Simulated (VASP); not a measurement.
Given:

```
CELL_PARAMETERS angstrom
     -1.84109     1.84109     4.11403
      1.84109    -1.84109     4.11403
      1.84109     1.84109    -4.11403
ATOMIC_POSITIONS crystal
  Ti 0.75000 0.25000 0.50000
  Ti 0.00000 0.00000 0.00000
  O  0.51938 0.01938 0.50000
  O  0.76938 0.76938 0.00000
  O  0.23062 0.23062 0.00000
  O  0.98062 0.48062 0.50000
```

All values below come from PBEsol GGA, VASP's PBE PAW potentials (set 64) (plane waves; VASP). Run with 620 eV cut-off, 8×8×8 Γ-centred mesh, Gaussian smearing of 0.050 eV, potentials Ti_sv O.

### Question
The ions, cell shape and volume at an external pressure of 45.0 GPa are relaxed. What does this cell relax into?

### Answer

```
CELL_PARAMETERS angstrom
     -1.84836     1.84836     4.05602
      1.84836    -1.84836     4.05602
      1.84836     1.84836    -4.05602
ATOMIC_POSITIONS crystal
  Ti 0.75000 0.25000 0.50000
  Ti 0.00000 0.00000 0.00000
  O  0.51694 0.01694 0.50000
  O  0.76694 0.76694 0.00000
  O  0.23306 0.23306 0.00000
  O  0.98306 0.48306 0.50000
```
Space group I4_1/amd (141), at a tolerance of 0.03 Å.

### Question
How do energy and volume change from the first to the last step?

### Answer
The energy (σ→0) changes by +15.3 meV/atom and the volume by -0.6 %, in 6 ionic steps.

```json
[
 {"step": "1", "E(σ→0) (eV)": "-54.7003", "max force (eV/Å)": "0.024", "pressure (GPa)": "45.05", "volume (Å³)": "55.78"},
 {"step": "2", "E(σ→0) (eV)": "-54.7064", "max force (eV/Å)": "0.235", "pressure (GPa)": "44.87", "volume (Å³)": "55.80"},
 {"step": "3", "E(σ→0) (eV)": "-54.7063", "max force (eV/Å)": "0.107", "pressure (GPa)": "44.91", "volume (Å³)": "55.79"},
 {"step": "4", "E(σ→0) (eV)": "-54.6981", "max force (eV/Å)": "0.076", "pressure (GPa)": "44.63", "volume (Å³)": "55.76"},
 {"step": "5", "E(σ→0) (eV)": "-54.6697", "max force (eV/Å)": "0.018", "pressure (GPa)": "43.89", "volume (Å³)": "55.65"},
 {"step": "6", "E(σ→0) (eV)": "-54.6088", "max force (eV/Å)": "0.002", "pressure (GPa)": "45.21", "volume (Å³)": "55.43"}
]
```

The compound is TiO2 in the anatase structure, one of several forms; rutile is the usual stable one. This run relaxes it under an external pressure of 45 GPa. Symmetry was kept, so distortions that lower it aren't found.
